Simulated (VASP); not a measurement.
These are vdW-DF2, VASP's PBE PAW potentials (set 64) (plane waves; VASP) values and carry that method's errors.

VASP ran on this input.

KPOINTS:
```
Automatic mesh
0
Gamma
 10 10 10
```

File POSCAR:
```
HgS
3.0979150
  0.0000000000   0.9999998558   0.9999998558
  0.9999998558   0.0000000000   0.9999998558
  0.9999998558   0.9999998558   0.0000000000
Hg S
1 1
Direct
  0.0000000000   0.0000000000   0.0000000000
  0.2500000000   0.2500000000   0.2500000000
```

### INCAR
```
SYSTEM = HgS
PREC = Accurate; ENCUT = 520; LREAL = F
LASPH = T
EDIFF = 1E-7; NELM = 100; ALGO = Normal
LMAXMIX = 6
ISMEAR = 1; SIGMA = 0.1
GGA = ML; LUSE_VDW = T; AGGAC = 0.0
ZAB_VDW = -1.8867
ISIF = 2
LWAVE = F; LCHARG = F
```

POTCAR, in this order: Hg S (PBE.64 set). Program: vasp_std.

The resulting files:

File OUTCAR:
```
 ion  position               nearest neighbor table
   1  0.000  0.000  0.000-   2 2.68   2 2.68   2 2.68   2 2.68
   2  0.250  0.250  0.250-   1 2.68   1 2.68   1 2.68   1 2.68
  LATTYP: Found a face centered cubic cell.
 ALAT       =     6.1958291066
 Subroutine PRICEL returns:
 Original cell was already a primitive cell.
 Subroutine GETGRP returns: Found 24 space group operations
The static configuration has the point symmetry T_d .
The dynamic configuration has the point symmetry T_d .
 Subroutine INISYM returns: Found 24 space group operations
 Subroutine IBZKPT returns following result:
 Found     47 irreducible k-points:

 Following reciprocal coordinates:
            Coordinates               Weight
  0.000000  0.000000  0.000000      1.000000
  0.100000  0.000000  0.000000      8.000000
  0.200000  0.000000  0.000000      8.000000
  0.300000  0.000000  0.000000      8.000000
  0.400000  0.000000  0.000000      8.000000
  0.500000  0.000000  0.000000      4.000000
  0.100000  0.100000  0.000000      6.000000
  0.200000  0.100000  0.000000     24.000000
  0.300000  0.100000  0.000000     24.000000
  0.400000  0.100000  0.000000     24.000000
  0.500000  0.100000  0.000000     24.000000
 -0.400000  0.100000  0.000000     24.000000
 -0.300000  0.100000  0.000000     24.000000
 -0.200000  0.100000  0.000000     24.000000
 -0.100000  0.100000  0.000000     12.000000
  0.200000  0.200000  0.000000      6.000000
  0.300000  0.200000  0.000000     24.000000
  0.400000  0.200000  0.000000     24.000000
  0.500000  0.200000  0.000000     24.000000
 -0.400000  0.200000  0.000000     24.000000
 -0.300000  0.200000  0.000000     24.000000
 -0.200000  0.200000  0.000000     12.000000
  0.300000  0.300000  0.000000      6.000000
  0.400000  0.300000  0.000000     24.000000
  0.500000  0.300000  0.000000     24.000000
 -0.400000  0.300000  0.000000     24.000000
 -0.300000  0.300000  0.000000     12.000000
  0.400000  0.400000  0.000000      6.000000
  0.500000  0.400000  0.000000     24.000000
 -0.400000  0.400000  0.000000     12.000000
  0.500000  0.500000  0.000000      3.000000
  0.300000  0.200000  0.100000     24.000000
  0.400000  0.200000  0.100000     48.000000
  0.500000  0.200000  0.100000     48.000000
 -0.400000  0.200000  0.100000     24.000000
  0.400000  0.300000  0.100000     24.000000
  0.500000  0.300000  0.100000     48.000000
 -0.400000  0.300000  0.100000     48.000000
 -0.300000  0.300000  0.100000     48.000000
 -0.200000  0.300000  0.100000     24.000000
   k-points           NKPTS =     47   k-points in BZ     NKDIM =     47   number of bands    NBANDS=     13
   number of dos      NEDOS =    301   number of ions     NIONS =      2
   total plane-waves  NPLWV =  46656
   dimension x,y,z NGX =    36 NGY =   36 NGZ =   36
   dimension x,y,z NGXF=    72 NGYF=   72 NGZF=   72
   ions per type =               1   1
   PREC   = accura    normal or accurate (medium, high low for compatibility)
   ISTART =      0    job   : 0-new  1-cont  2-samecut
   ICHARG =      2    charge: 1-file 2-atom 10-const
   ISPIN  =      1    spin polarized calculation?
   LNONCOLLINEAR =      F non collinear calculations
   LSORBIT =      F    spin-orbit coupling
   INIWAV =      1    electr: 0-lowe 1-rand  2-diag
   ENCUT  =  520.0 eV  38.22 Ry    6.18 a.u.   8.15  8.15  8.15*2*pi/ulx,y,z
   NELM   =    100;   NELMIN=  2; NELMDL= -5     # of ELM steps
   EDIFF  = 0.1E-06   stopping-criterion for ELM
   LREAL  =      F    real-space projection
   NLSPLINE    = F    spline interpolate recip. space projectors
   LMAXMIX     =    6 max onsite mixed and CHGCAR
...
```

### OSZICAR
```
       N       E                     dE             d eps       ncg     rms          rms(c)
DAV:   1     0.120737213779E+03    0.12074E+03   -0.84974E+03  1238   0.122E+03
DAV:   2     0.532076099288E+01   -0.11542E+03   -0.10875E+03  1352   0.280E+02
DAV:   3    -0.559268313667E+00   -0.58800E+01   -0.58402E+01  1502   0.646E+01
DAV:   4    -0.610270430012E+00   -0.51002E-01   -0.50987E-01  1322   0.629E+00
DAV:   5    -0.611045769912E+00   -0.77534E-03   -0.77532E-03  1492   0.785E-01    0.669E+00
DAV:   6     0.264708614775E-01    0.63752E+00   -0.14713E+00  1818   0.181E+01    0.539E+00
DAV:   7     0.186911305711E-01   -0.77797E-02   -0.20249E-01  1232   0.370E+00    0.320E+00
DAV:   8     0.199410391924E-01    0.12499E-02   -0.18662E-02  1327   0.183E+00    0.222E-01
DAV:   9     0.206225396928E-01    0.68150E-03   -0.26545E-03  1561   0.756E-01    0.703E-02
DAV:  10     0.205309425248E-01   -0.91597E-04   -0.32731E-04  1252   0.179E-01    0.633E-02
DAV:  11     0.205201080630E-01   -0.10834E-04   -0.18161E-05  1375   0.576E-02    0.402E-02
DAV:  12     0.205150604932E-01   -0.50476E-05   -0.10130E-05  1267   0.363E-02    0.696E-03
DAV:  13     0.205150935255E-01    0.33032E-07   -0.41521E-07  1422   0.782E-03
   1 F= 0.20515094E-01 E0= 0.20452650E-01  d E =0.187329E-03
```

**OUTCAR**
```
------------------------ aborting loop because EDIFF is reached ----------------------------------------
  FORCE on cell =-STRESS in cart. coord.  units (eV):
  Direction    XX          YY          ZZ          XY          YZ          ZX
  --------------------------------------------------------------------------------------
  Total       -0.0061350     -0.0061350     -0.0061350      0.0000000     -0.0000000     -0.0000000
  in kB       -0.1653052     -0.1653052     -0.1653052      0.0000000     -0.0000000     -0.0000000
  external PRESSURE =      -0.1653052 kB  Pullay stress =       0.0000000 kB
  volume of cell :       59.46
      direct lattice vectors                 reciprocal lattice vectors
     0.000000000  3.097914553  3.097914553    -0.161398900  0.161398900  0.161398900
     3.097914553  0.000000000  3.097914553     0.161398900 -0.161398900  0.161398900
     3.097914553  3.097914553  0.000000000     0.161398900  0.161398900 -0.161398900
  FREE ENERGIE OF THE ION-ELECTRON SYSTEM (eV)
  ---------------------------------------------------
  free  energy   TOTEN  =         0.0205150935 eV

  energy  without entropy=        0.0203277642  energy(sigma->0) =        0.02045265
```
(Selected blocks of OUTCAR.)

### OUTCAR
```
 val. band max:        0.4672128953   @ k =   0.0000   0.0000   0.0000

 cond. band min:       0.8789802585   @ k =   0.1000   0.0000   0.0000


 Fermi energy:         0.4755824580

 k-point     1 :       0.0000    0.0000    0.0000
  band No.  band energies     occupation
      1     -11.7062      2.00000
      2      -5.6628      2.00000
      3      -5.6628      2.00000
      4      -5.6628      2.00000
      5      -5.0827      2.00000
      6      -5.0827      2.00000
      7      -0.3967      2.00000
      8       0.4672      1.14111
      9       0.4672      1.14111
     10       0.4672      1.14111
     11       6.6854      0.00000
     12       6.6854      0.00000
     13       6.6854      0.00000

 k-point     2 :       0.1000    0.0000    0.0000
  band No.  band energies     occupation
      1     -11.6731      2.00000
      2      -5.6460      2.00000
      3      -5.6460      2.00000
      4      -5.6443      2.00000
      5      -5.0839      2.00000
      6      -5.0839      2.00000
      7      -0.9022      2.00000
      8       0.3985      1.96428
      9       0.3985      1.96428
     10       0.8790     -0.00000
     11       6.3255      0.00000
     12       6.7912      0.00000
     13       6.7912      0.00000

 k-point     3 :       0.2000    0.0000    0.0000
  band No.  band energies     occupation
      1     -11.5853      2.00000
      2      -5.6045      2.00000
      3      -5.6045      2.00000
      4      -5.5690      2.00000
      5      -5.0828      2.00000
      6      -5.0828      2.00000
      7      -1.7476      2.00000
      8       0.2240      2.00216
      9       0.2240      2.00216
     10       1.4026     -0.00000
     11       5.9523      0.00000
     12       7.0259      0.00000
     13       7.0259      0.00000

 k-point     4 :       0.3000    0.0000    0.0000
  band No.  band energies     occupation
      1     -11.4744      2.00000
      2      -5.5601      2.00000
      3      -5.5601      2.00000
...
```

Unless said otherwise, spin-orbit coupling is left out, though it shifts the bands of the heavy elements here.

The compound is HgS in the zinc blende structure, metacinnabar; cinnabar is the stable form. It was relaxed first, which changed the volume by +19 %.
